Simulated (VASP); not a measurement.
# CdBr2 (P1) in VASP: single point with r2SCAN

Aim: the single point of CdBr2 with r2SCAN.

All numbers are computed with VASP 6.6.1; they aren't measurements. Logs are shortened: lines on timing, memory, paths and dates and some standing lists are left out, and cuts for length are marked.

## 1. Starting point

The typed cell holds 6 atoms: a = 6.637 Å, b = 3.904 Å, c = 6.739 Å, α = 90.79°, β = 69.34°, γ = 91.02°.

The cell was built by a generator and needn't be a form met in nature.

## 2. Single point, r2SCAN

Contents of POSCAR:

```
CdBr2
1.0
    5.7764870200      3.2663556500      0.0887935800
   -1.9818797200      3.3640155200     -0.0166227100
    2.0085389600      1.1064921000      6.3371056600
Cd Br
2 4
Direct
    0.9954070000      0.0115380000      0.9902300000
    0.5298810000      0.4952760000      0.9975180000
    0.2556260000      0.5182460000      0.7334700000
    0.7323590000      0.0151940000      0.7616770000
    0.2403500000      0.0047100000      0.2688460000
    0.7431990000      0.5083840000      0.2650590000
```

Contents of INCAR.step1:

```
PREC = Accurate ; ENCUT = 520
ISMEAR = -5 ; SIGMA = 0.088
LREAL = False ; LASPH = True
NELM = 100 ; NBANDS = 35
GGA = PE ; ALGO = Normal
EDIFF = 1E-4 ; LWAVE = True
LCHARG = False
```

Contents of INCAR.step2:

```
PREC = Accurate ; ENCUT = 520
EDIFF = 1E-7 ; ISMEAR = 1
SIGMA = 0.088 ; LREAL = False
LASPH = True ; NELM = 100
ALGO = Normal ; ISIF = 2
LWAVE = False ; LCHARG = False
METAGGA = R2SCAN ; LMIXTAU = True
LORBIT = 10 ; NBANDS = 35
ISTART = 1
```

Contents of KPOINTS:

```
Automatic mesh
0
Gamma
  3 5 3
```

Potentials or basis: VASP PAW PBE potentials, release 64 (Cd, Br).

Started as:

```sh
> cat potpaw_PBE.64/Cd/POTCAR potpaw_PBE.64/Br/POTCAR > POTCAR
> cp INCAR.step1 INCAR
> mpirun -np 1 vasp_std > vasp.out
> cp INCAR.step2 INCAR
> mpirun -np 1 vasp_std > vasp.out
```

OUTCAR:

```text
PREC = Accurate
   ENCUT = 520
   EDIFF = 1E-7
   ISMEAR = 1
   LREAL = False
   LASPH = True
   NELM = 100
   ISIF = 2
   METAGGA = R2SCAN
   LORBIT = 10
   ISTART = 1

 ion  position               nearest neighbor table
   1  0.995  0.012  0.990-   4 2.71   3 2.76   3 2.78   6 2.80   6 2.81   5 2.89   2 3.63   2 3.64

   2  0.530  0.495  0.998-   4 2.52   4 2.63   6 2.66   5 2.86   5 2.92   3 2.96   1 3.63   1 3.64

   3  0.256  0.518  0.733-   1 2.76   1 2.78   2 2.96
   4  0.732  0.015  0.762-   2 2.52   2 2.63   1 2.71
   5  0.240  0.005  0.269-   2 2.86   1 2.89   2 2.92
   6  0.743  0.508  0.265-   2 2.66   1 2.80   1 2.81

  LATTYP: Found a triclinic cell.
 ALAT       =     6.6366230739
 B/A-ratio  =     1.1465857934
 C/A-ratio  =     0.5883186687
 COS(alpha) =     0.0032965001
 COS(beta)  =     0.0178180375
 COS(gamma) =     0.5597021455

  Lattice vectors:

 A1 = (  -5.7764870200,  -3.2663556500,  -0.0887935800)
 A2 = (  -3.7679480600,  -2.1598635500,   6.2483120800)
 A3 = (  -1.9818797200,   3.3640155200,  -0.0166227100)

Analysis of symmetry for initial positions (statically):
=====================================================================
 Subroutine PRICEL returns:
 Original cell was already a primitive cell.

 Routine SETGRP: Setting up the symmetry group for a
 triclinic supercell.

 Subroutine GETGRP returns: Found  1 space group operations
 (whereof  1 operations were pure point group operations)
 out of a pool of  2 trial point group operations.

The static configuration has the point symmetry C_1 .

Analysis of symmetry for dynamics (positions and initial velocities):
=====================================================================
 Subroutine PRICEL returns:
 Original cell was already a primitive cell.

 Routine SETGRP: Setting up the symmetry group for a
 triclinic supercell.

 Subroutine GETGRP returns: Found  1 space group operations
 (whereof  1 operations were pure point group operations)
 out of a pool of  2 trial point group operations.

The dynamic configuration has the point symmetry C_1 .

 Subroutine INISYM returns: Found  1 space group operations
 (whereof  1 operations are pure point group operations),
 and found     1 'primitive' translations

----------------------------------------------------------------------------------------

                                     Primitive cell

  volume of cell :     163.3698

  direct lattice vectors                    reciprocal lattice vectors
     5.776487020  3.266355650  0.088793580     0.130602583  0.076672651 -0.054781801
    -1.981879720  3.364015520 -0.016622710    -0.126100384  0.222977984  0.001034251
     2.008538960  1.106492100  6.337105660    -0.002160734 -0.000489425  0.158571045

  length of vectors
     6.636623074  3.904449252  6.739247856     0.161048986  0.256167051  0.158586521

  position of ions in fractional coordinates (direct lattice)
     0.995407000  0.011538000  0.990230000
     0.529881000  0.495276000  0.997518000
     0.255626000  0.518246000  0.733470000
     0.732359000  0.015194000  0.761677000
     0.240350000  0.004710000  0.268846000
     0.743199000  0.508384000  0.265059000

  ion indices of the primitive-cell ions
   primitive index   ion index
                 1           1
                 2           2
                 3           3
                 4           4
                 5           5
                 6           6

----------------------------------------------------------------------------------------

 KPOINTS: Automatic mesh

Automatic generation of k-mesh.
 Grid dimensions read from file:
 generate k-points for:    3    5    3

 Generating k-lattice:

  Cartesian coordinates                     Fractional coordinates (reciprocal lattice)
     0.043534194  0.025557550 -0.018260600     0.333333333 -0.000000000  0.000000000
    -0.025220077  0.044595597  0.000206850    -0.000000000  0.200000000 -0.000000000
    -0.000720245 -0.000163142  0.052857015     0.000000000  0.000000000  0.333333333

  Length of vectors
     0.053682995  0.051233410  0.052862174

  Shift w.r.t. Gamma in fractional coordinates (k-lattice)
     0.000000000  0.000000000  0.000000000

 Subroutine IBZKPT returns following result:
 ===========================================

 Found     23 irreducible k-points:

 Following reciprocal coordinates:
            Coordinates               Weight
  0.000000  0.000000  0.000000      1.000000
  0.333333 -0.000000 -0.000000      2.000000
 -0.000000  0.200000 -0.000000      2.000000
  0.333333  0.200000 -0.000000      2.000000
 -0.333333  0.200000  0.000000      2.000000
 -0.000000  0.400000  0.000000      2.000000
[... 15 lines left out ...]
  0.333333 -0.200000  0.333333      2.000000
 -0.333333 -0.200000  0.333333      2.000000
   k-points           NKPTS =     23   k-points in BZ     NKDIM =     23   number of bands    NBANDS=     35
   number of dos      NEDOS =    301   number of ions     NIONS =      6
   total plane-waves  NPLWV =  75000
   dimension x,y,z NGX =    50 NGY =   30 NGZ =   50
   dimension x,y,z NGXF=   100 NGYF=   60 NGZF=  100
   ions per type =               2   4
   NGX,Y,Z   is equivalent  to a cutoff of  12.52, 12.77, 12.33 a.u.
   NGXF,Y,Z  is equivalent  to a cutoff of  25.05, 25.55, 24.67 a.u.
 SYSTEM =  unknown system
   PREC   = accura    normal or accurate (medium, high low for compatibility)
   ISTART =      1    job   : 0-new  1-cont  2-samecut
   ICHARG =      0    charge: 1-file 2-atom 10-const
   ISPIN  =      1    spin polarized calculation?
   LNONCOLLINEAR =      F non collinear calculations
   LSORBIT =      F    spin-orbit coupling
   LASPH  =      T    aspherical Exc in radial PAW
   ENCUT  =  520.0 eV  38.22 Ry    6.18 a.u.  12.34  7.26 12.53*2*pi/ulx,y,z
   NELM   =    100;   NELMIN=  2; NELMDL=  0     # of ELM steps
   EDIFF  = 0.1E-06   stopping-criterion for ELM
   LREAL  =      F    real-space projection
   EDIFFG = 0.1E-05   stopping-criterion for IOM
   NSW    =      0    number of steps for IOM
   IBRION =     -1    ionic relax: 0-MD 1-quasi-New 2-CG
   NFREE  =      0    steps in history (QN), initial steepest desc. (CG)
   ISIF   =      2    stress and relaxation
   ISYM   =      2    0-nonsym 1-usesym 2-fastsym
   POTIM  = 0.5000    time-step for ionic-motion
   TEBEG  =    0.0;   TEEND  =   0.0 temperature during run
   PSTRESS=    0.0 pullay stress
   NELECT =      52.0000    total number of electrons
   NUPDOWN=      -1.0000    fix difference up-down
   EMIN   =  10.00;   EMAX   =-10.00  energy-range for DOS
   EFERMI =   0.00;   METHOD = LEGACY
   ISMEAR =     1;   SIGMA  =   0.09  broadening in eV -4-tet -1-fermi 0-gaus
   EFERMI_NEDOS =   21; number of points for ismear=-14 and -15
   IALGO  =     38    algorithm
   IMIX   =      4    mixing-type and parameters
     AMIX     =   0.40;   BMIX     =  1.00
     AMIX_MAG =   1.60;   BMIX_MAG =  1.00
  volume/ion in A,a.u.               =      27.23       183.75
  Fermi-wavevector in a.u.,A,eV,Ry     =   1.117769  2.112277 16.999220  1.249407
  Thomas-Fermi vector in A             =   2.254394
   LORBIT       =     10    0 simple, 1 ext, 2 COOP (PROOUT), +10 PAW based schemes
   METAGGA = R2SCAN    functional components
   LHFCALC =     F    Hartree Fock is set to
   AEXX    =    0.0000 exact exchange contribution
   IVDW    =     0    specifies the selected vdW correction
   LEPSILON=     F    determine dielectric tensor
   LRPA    =     F    only Hartree local field effects (RPA)
 non-spin polarized calculation
 Methfessel and Paxton  Order N= 1 SIGMA  =   0.09
  energy-cutoff  :      520.00
  volume of cell :      163.37
 maximum number of plane-waves:      4414
 NGX is ok and might be reduce to    50
   NGX = 25   NGY = 15   NGZ = 25

 number of electron      52.0000001 magnetization

 Free energy of the ion-electron system (eV)
  ---------------------------------------------------
  ext. energy  EPLUGINS =         0.00000000
  ---------------------------------------------------
  free energy    TOTEN  =       -99.05738177 eV

  energy without entropy =      -99.05949475  energy(sigma->0) =      -99.05808610

 E-fermi :   0.1803     XC(G=0):  -9.5048

 val. band max:        0.1322016102   @ k =   0.0000   0.0000   0.3333
 cond. band min:       3.3351791868   @ k =   0.0000   0.0000   0.0000
 fundamental gap:      3.2029775767
 Fermi energy:         0.1802790299

 k-point     1 :       0.0000    0.0000    0.0000
  band No.  band energies     occupation
      1     -14.9899      2.00000
      2     -14.2056      2.00000
      3     -13.7687      2.00000
      4     -13.3811      2.00000
      5      -7.6041      2.00000
      6      -7.4504      2.00000
[... 27 lines left out ...]
     34       8.9334      0.00000
     35       9.0588      0.00000

 k-point     2 :       0.3333   -0.0000   -0.0000
  band No.  band energies     occupation
      1     -14.9467      2.00000
      2     -14.1665      2.00000
      3     -13.8657      2.00000
      4     -13.4019      2.00000
      5      -7.5915      2.00000
      6      -7.4256      2.00000
[... 27 lines left out ...]
     34       9.2991      0.00000
     35       9.3883      0.00000
[... 758 lines left out ...]
     34       9.2443      0.00000
     35       9.6323      0.00000

 k-point    23 :      -0.3333   -0.2000    0.3333
  band No.  band energies     occupation
      1     -14.8530      2.00000
      2     -14.1283      2.00000
      3     -13.7966      2.00000
      4     -13.3965      2.00000
      5      -7.5255      2.00000
      6      -7.3889      2.00000
[... 27 lines left out ...]
     34       8.8765      0.00000
     35       9.2944      0.00000

------------------------ aborting loop because EDIFF is reached ----------------------------------------

  FORCE on cell =-STRESS in cart. coord.  units (eV):
  Direction    XX          YY          ZZ          XY          YZ          ZX
  --------------------------------------------------------------------------------------
  -------------------------------------------------------------------------------------
  Total        3.9236576      4.1368971      2.0016508     -0.1681480      0.5307412     -0.6997972
  in kB       38.4795486     40.5708011     19.6303108     -1.6490373      5.2050109     -6.8629533
  external PRESSURE =      32.8935535 kB  Pullay stress =       0.0000000 kB

 VOLUME and BASIS-vectors are now :
 -----------------------------------------------------------------------------
  energy-cutoff  :      520.00
  volume of cell :      163.37
      direct lattice vectors                 reciprocal lattice vectors
     5.776487020  3.266355650  0.088793580     0.130602583  0.076672651 -0.054781801
    -1.981879720  3.364015520 -0.016622710    -0.126100384  0.222977984  0.001034251
     2.008538960  1.106492100  6.337105660    -0.002160734 -0.000489425  0.158571045

 POSITION                                       TOTAL-FORCE (eV/Angst)
 -----------------------------------------------------------------------------------
      7.71600      4.38585      6.36339         0.758050      0.446645      0.328201
      4.08283      4.50064      6.36019        -1.562423     -0.354428      1.163184
      1.92272      3.38993      4.66216        -0.022653     -0.080373      0.463177
      5.73021      3.28605      4.89160         0.618659     -0.152147     -1.265179
      1.91903      1.09839      1.72497        -0.067200     -0.051632     -0.663865
      3.81790      4.43105      1.73725         0.275567      0.191935     -0.025519
 -----------------------------------------------------------------------------------
    total drift:                               -0.000091     -0.000624      0.000324

  FREE ENERGIE OF THE ION-ELECTRON SYSTEM (eV)
  ---------------------------------------------------
  free  energy   TOTEN  =       -99.0573817722 eV

  energy  without entropy=      -99.0594947451  energy(sigma->0) =      -99.05808610

 total charge

# of ion       s       p       d       tot
------------------------------------------
    1        0.333   0.231   9.624  10.189
    2        0.349   0.266   9.630  10.244
    3        1.613   3.273   0.013   4.899
    4        1.615   3.309   0.025   4.949
    5        1.612   3.269   0.011   4.892
    6        1.614   3.281   0.017   4.912
--------------------------------------------------
tot          7.135  13.630  19.320  40.085
```

It took 4.6 min on 1 thread of Intel Xeon Platinum 8488C (Sapphire Rapids), shared host; peak memory 0.34 GiB.

What came out:

```yaml
Free_energy: -99.0574 eV
Pressure: 3.3 GPa
Largest_force: 1.980 eV/Å
Band_gap_on_the_k_mesh: 3.20 eV, indirect (least direct gap 3.22 eV)
Valence_electrons_inside_the_program's_atomic_spheres: Cd 10.19, 10.24; Br 4.90, 4.95, 4.89, 4.91
```

Forces in eV/Å, atoms in the order of the input:
```
Cd   0.758  0.447  0.328
Cd  -1.562 -0.354  1.163
Br  -0.023 -0.080  0.463
Br   0.619 -0.152 -1.265
Br  -0.067 -0.052 -0.664
Br   0.276  0.192 -0.026
```

Stress tensor (GPa, compression positive):
```
 3.85 -0.16 -0.69
-0.16  4.06  0.52
-0.69  0.52  1.96
```

Caveat: the PAW data sets were made with another functional, which shifts forces and pressure a little; an odd mesh through Γ misses points on the zone boundary, where band edges often lie.
